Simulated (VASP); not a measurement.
These are LDA (Ceperley-Alder, Perdew-Zunger), VASP's LDA PAW potentials (set 64) (plane waves; VASP 6.6.1) values and carry that method's errors.

VASP ran on this input.

### KPOINTS
```
kpoints
0
Gamma
  8 8 5
```

### INCAR
```
EDIFFG=-0.02
SYSTEM=ZnO
LREAL=.False.
EDIFF=1E-6   ! SCF stop (eV)
NSW=40   ! most ionic steps
ISMEAR=0   ! Gaussian
PSTRESS=450   ! kbar
ISIF=3   ! ions, shape and volume
NELM=100
ALGO=Normal   ! blocked Davidson
LASPH=.True.
LCHARG=.False.
LWAVE=.False.
ENCUT=620
IBRION=2
PREC=Accurate
LMAXMIX=4
SIGMA=0.05
```

**POSCAR**
```
ZnO
1
    1.5258435779    -2.6428390703    -0.0000000000
    1.5258435779     2.6428390703    -0.0000000000
   -0.0000000000    -0.0000000000     4.9342773990
Zn O
2 2
Direct
  0.6666670000   0.3333330000   0.5018820109
  0.3333330000   0.6666670000   0.0018820109
  0.6666670000   0.3333330000   0.8801179891
  0.3333330000   0.6666670000   0.3801179891
```

POTCAR, in this order: Zn O (LDA.64 set). Program: vasp_std.

Output

File OSZICAR:
```
       N       E                     dE             d eps       ncg     rms          rms(c)
DAV:   1     0.313099766924E+03    0.31310E+03   -0.21177E+04  1336   0.285E+03
DAV:   2     0.845497414378E+01   -0.30464E+03   -0.29252E+03  1380   0.500E+02
DAV:   3    -0.232709581395E+02   -0.31726E+02   -0.31491E+02  1512   0.170E+02
DAV:   4    -0.239052455194E+02   -0.63429E+00   -0.63345E+00  1464   0.242E+01
DAV:   5    -0.239099155891E+02   -0.46701E-02   -0.46683E-02  1548   0.208E+00    0.207E+01
DAV:   6    -0.205861910558E+02    0.33237E+01   -0.10396E+01  2220   0.694E+01    0.136E+01
DAV:   7    -0.207267823978E+02   -0.14059E+00   -0.26521E+00  1326   0.185E+01    0.732E+00
DAV:   8    -0.207120362167E+02    0.14746E-01   -0.63679E-01  1964   0.792E+00    0.163E+00
DAV:   9    -0.206651858416E+02    0.46850E-01   -0.14556E-01  2144   0.732E+00    0.267E-01
DAV:  10    -0.206679836301E+02   -0.27978E-02   -0.39068E-02  1332   0.156E+00    0.143E-01
DAV:  11    -0.206676878545E+02    0.29578E-03   -0.14523E-03  1996   0.702E-01    0.276E-02
DAV:  12    -0.206677070810E+02   -0.19227E-04   -0.17431E-04  1752   0.305E-01    0.163E-02
DAV:  13    -0.206677055304E+02    0.15506E-05   -0.11690E-05  1640   0.812E-02    0.640E-03
DAV:  14    -0.206677054762E+02    0.54239E-07   -0.26105E-06   988   0.204E-02
   1 F= -.94904231E+01 E0= -.94904231E+01  d E =-.949042E+01
       N       E                     dE             d eps       ncg     rms          rms(c)
DAV:   1    -0.272785822451E+02   -0.66109E+01   -0.10353E+02  1544   0.206E+02    0.227E+01
DAV:   2    -0.198404198794E+02    0.74382E+01   -0.34828E+01  1588   0.134E+02    0.905E+00
DAV:   3    -0.191928791384E+02    0.64754E+00   -0.23395E+00  1774   0.350E+01    0.424E+00
DAV:   4    -0.189830706711E+02    0.20981E+00   -0.23241E-01  2048   0.113E+01    0.163E+00
DAV:   5    -0.189445769145E+02    0.38494E-01   -0.74781E-02  2434   0.888E+00    0.377E-01
DAV:   6    -0.189439379770E+02    0.63894E-03   -0.30434E-02  1960   0.336E+00    0.155E-01
DAV:   7    -0.189439954524E+02   -0.57475E-04   -0.55289E-03  1572   0.610E-01    0.519E-02
DAV:   8    -0.189440398602E+02   -0.44408E-04   -0.19209E-04  1478   0.301E-01    0.465E-02
DAV:   9    -0.189440084756E+02    0.31385E-04   -0.11085E-04  1816   0.160E-01    0.122E-02
DAV:  10    -0.189440082058E+02    0.26974E-06   -0.34513E-06  1174   0.181E-02
   2 F= -.92174958E+01 E0= -.92174958E+01  d E =0.272927E+00
       N       E                     dE             d eps       ncg     rms          rms(c)
DAV:   1    -0.234085417048E+02   -0.44645E+01   -0.47161E+01  1452   0.150E+02    0.126E+01
DAV:   2    -0.206632354321E+02    0.27453E+01   -0.81687E+00  1612   0.697E+01    0.649E+00
DAV:   3    -0.203545527228E+02    0.30868E+00   -0.56367E-01  1914   0.164E+01    0.334E+00
DAV:   4    -0.202569951307E+02    0.97558E-01   -0.15242E-01  2136   0.606E+00    0.609E-01
DAV:   5    -0.202534399579E+02    0.35552E-02   -0.24704E-02  1344   0.158E+00    0.221E-01
DAV:   6    -0.202528515958E+02    0.58836E-03   -0.32879E-03  1538   0.448E-01    0.533E-02
DAV:   7    -0.202528739922E+02   -0.22396E-04   -0.69316E-05  1684   0.309E-01    0.234E-02
DAV:   8    -0.202528785702E+02   -0.45780E-05   -0.29869E-05  1518   0.579E-02    0.294E-03
DAV:   9    -0.202528786660E+02   -0.95807E-07   -0.80873E-07   798   0.271E-02
   3 F= -.95798922E+01 E0= -.95798922E+01  d E =-.894690E-01
       N       E                     dE             d eps       ncg     rms          rms(c)
DAV:   1    -0.202418579687E+02    0.11021E-01   -0.65115E-03  1512   0.171E+00    0.157E-01
DAV:   2    -0.202414460091E+02    0.41196E-03   -0.14584E-03  1508   0.944E-01    0.688E-02
DAV:   3    -0.202414063785E+02    0.39631E-04   -0.38852E-05  1816   0.933E-02    0.351E-02
DAV:   4    -0.202413915752E+02    0.14803E-04   -0.70688E-06  1786   0.755E-02    0.449E-03
DAV:   5    -0.202413918920E+02   -0.31682E-06   -0.63091E-06  1184   0.239E-02
   4 F= -.95799613E+01 E0= -.95799613E+01  d E =-.895381E-01
```

**OUTCAR**
```
------------------------ aborting loop because EDIFF is reached ----------------------------------------
  FORCE on cell =-STRESS in cart. coord.  units (eV):
  Direction    XX          YY          ZZ          XY          YZ          ZX
  --------------------------------------------------------------------------------------
  Total       10.6084374     10.6084414     10.6554605      0.0000000      0.0000000      0.0000000
  in kB      447.7632511    447.7634200    449.7480133      0.0000000      0.0000000      0.0000000
  external PRESSURE =      -1.5751052 kB  Pullay stress =     450.0000000 kB
  volume of cell :       37.96
      direct lattice vectors                 reciprocal lattice vectors
     1.501927989 -2.601416077 -0.000000000     0.332905441 -0.192203010  0.000000000
     1.501927989  2.601416077 -0.000000000     0.332905441  0.192203010  0.000000000
    -0.000000000  0.000000000  4.857632182     0.000000000  0.000000000  0.205861614
  FREE ENERGIE OF THE ION-ELECTRON SYSTEM (eV)
  ---------------------------------------------------
  free  energy   TOTEN  =       -20.2413918920 eV

  energy  without entropy=      -20.2413918920  energy(sigma->0) =      -20.24139189
  enthalpy is  TOTEN    =        -9.5799612833 eV   P V=       10.6614306087

 reached required accuracy - stopping structural energy minimisation
```
(Selected blocks of OUTCAR.)

**CONTCAR**
```
ZnO
   1.00000000000000
     1.5019279888792680   -2.6014160766031713   -0.0000000000000000
     1.5019279888792680    2.6014160766031713   -0.0000000000000000
    -0.0000000000000000    0.0000000000000000    4.8576321824252044
  Zn              O
     2     2
Direct
     0.6666669999999968    0.3333330000000032    0.5019084265984872
     0.3333330000000032    0.6666669999999968    0.0019084265984872
     0.6666669999999968    0.3333330000000032    0.8800915734015107
     0.3333330000000032    0.6666669999999968    0.3800915734015107
```

Energy and stress use the plane-wave basis of the starting cell.

The compound is ZnO in the wurtzite structure. This run relaxes it under an external pressure of 45 GPa, where wurtzite is hypothetical: real ZnO turns to the rocksalt structure at a much lower pressure. Symmetry was kept, so distortions that lower it aren't found.
